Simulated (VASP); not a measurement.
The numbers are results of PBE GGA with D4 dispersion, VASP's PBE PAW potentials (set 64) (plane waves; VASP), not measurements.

Input for VASP

**INCAR**
```
# general
SYSTEM   =  HfC
PREC     =  Accurate
ENCUT    =  520
LREAL    =  F
LASPH    =  T
ICHARG   =  11

# electronic loop
EDIFF    =  1E-7
NELM     =  100
ALGO     =  Normal
LMAXMIX  =  6

# smearing
ISMEAR   =  0
SIGMA    =  0.05

# functional
GGA      =  PE
IVDW     =  13

# output
LWAVE    =  F
LCHARG   =  F
LORBIT   =  11
```

KPOINTS:
```
k-points along high-symmetry lines
15
Line-mode
Reciprocal
  0.000000   0.000000   0.000000 ! GAMMA
  0.500000   0.000000   0.500000 ! X

  0.500000   0.000000   0.500000 ! X
  0.625000   0.250000   0.625000 ! U

  0.375000   0.375000   0.750000 ! K
  0.000000   0.000000   0.000000 ! GAMMA

  0.000000   0.000000   0.000000 ! GAMMA
  0.500000   0.500000   0.500000 ! L

  0.500000   0.500000   0.500000 ! L
  0.500000   0.250000   0.750000 ! W

  0.500000   0.250000   0.750000 ! W
  0.500000   0.000000   0.500000 ! X
```

### POSCAR
```
HfC
1
    0.0000000000     2.3121999018     2.3121999018
    2.3121999018     0.0000000000     2.3121999018
    2.3121999018     2.3121999018     0.0000000000
Hf C
1 1
Direct
  0.0000000000   0.0000000000   0.0000000000
  0.5000000000   0.5000000000   0.5000000000
```

POTCAR, in this order: Hf_pv C (PBE.64 set). Program: vasp_std. Read from the step before: CHGCAR.

What VASP printed:

File OSZICAR:
```
       N       E                     dE             d eps       ncg     rms          rms(c)
DAV:   1     0.260093020484E+02    0.26009E+02   -0.79073E+03  1980   0.121E+03
DAV:   2    -0.163602657862E+02   -0.42370E+02   -0.39787E+02  2544   0.214E+02
DAV:   3    -0.180050438082E+02   -0.16448E+01   -0.15562E+01  2608   0.298E+01
DAV:   4    -0.180284643187E+02   -0.23421E-01   -0.23353E-01  2364   0.330E+00
DAV:   5    -0.180288817921E+02   -0.41747E-03   -0.41737E-03  2587   0.352E-01
DAV:   6    -0.180288958523E+02   -0.14060E-04   -0.14060E-04  2507   0.441E-02
DAV:   7    -0.180288962055E+02   -0.35325E-06   -0.35380E-06  2546   0.643E-03
DAV:   8    -0.180288962207E+02   -0.15163E-07   -0.14006E-07  1877   0.109E-03
   1 F= -.18537749E+02 E0= -.18537374E+02  d E =-.749908E-03
```

**OUTCAR**
```
 val. band max:        6.3965929880   @ k =   0.5625   0.1250   0.5625

 cond. band min:       6.4598681036   @ k =   0.0714   0.0714   0.0714



 k-point     1 :       0.0000    0.0000    0.0000
  band No.  band energies     occupation
      1     -23.4099      2.00000
      2     -23.4099      2.00000
      3     -23.4099      2.00000
      4      -6.3110      2.00000
      5       7.0914      0.00000
      6       7.0914      0.00000
      7       7.0914      0.00000
      8       7.4779      0.00000
      9       7.4779      0.00000
     10       7.4779      0.00000
     11       9.5241      0.00000

 k-point     2 :       0.0357    0.0000    0.0357
  band No.  band energies     occupation
      1     -23.4191      2.00000
      2     -23.4131      2.00000
      3     -23.4131      2.00000
      4      -6.2669      2.00000
      5       6.6729      0.00000
      6       6.8141      0.00000
      7       6.8141      0.00000
      8       7.4125      0.00000
      9       7.8189      0.00000
     10       7.8189      0.00000
     11       9.5443      0.00000

 k-point     3 :       0.0714    0.0000    0.0714
  band No.  band energies     occupation
      1     -23.4458      2.00000
      2     -23.4222      2.00000
      3     -23.4222      2.00000
      4      -6.1374      2.00000
      5       5.8421      2.00000
      6       6.4680      0.12436
      7       6.4680      0.12436
      8       7.2274      0.00000
      9       8.3536      0.00000
     10       8.3536      0.00000
     11       9.6042      0.00000

 k-point     4 :       0.1071    0.0000    0.1071
  band No.  band energies     occupation
      1     -23.4883      2.00000
      2     -23.4370      2.00000
      3     -23.4370      2.00000
      4      -5.9311      2.00000
      5       4.9562      2.00000
      6       6.1786      2.00000
      7       6.1786      2.00000
      8       6.9504      0.00000
      9       8.9490      0.00000
     10       8.9490      0.00000
...
```

The density is held fixed in this step, so its total energy and stress have no physical meaning. Unless said otherwise, spin-orbit coupling is left out, though it shifts the bands of the heavy elements here.

The compound is HfC in the rock salt structure. It was relaxed first. It is a metal at this level: bands 5 to 7 are empty at Γ but filled further out. The printed "val. band max" and "cond. band min" are therefore only the levels just below and above the Fermi level on this path, not the edges of a gap.
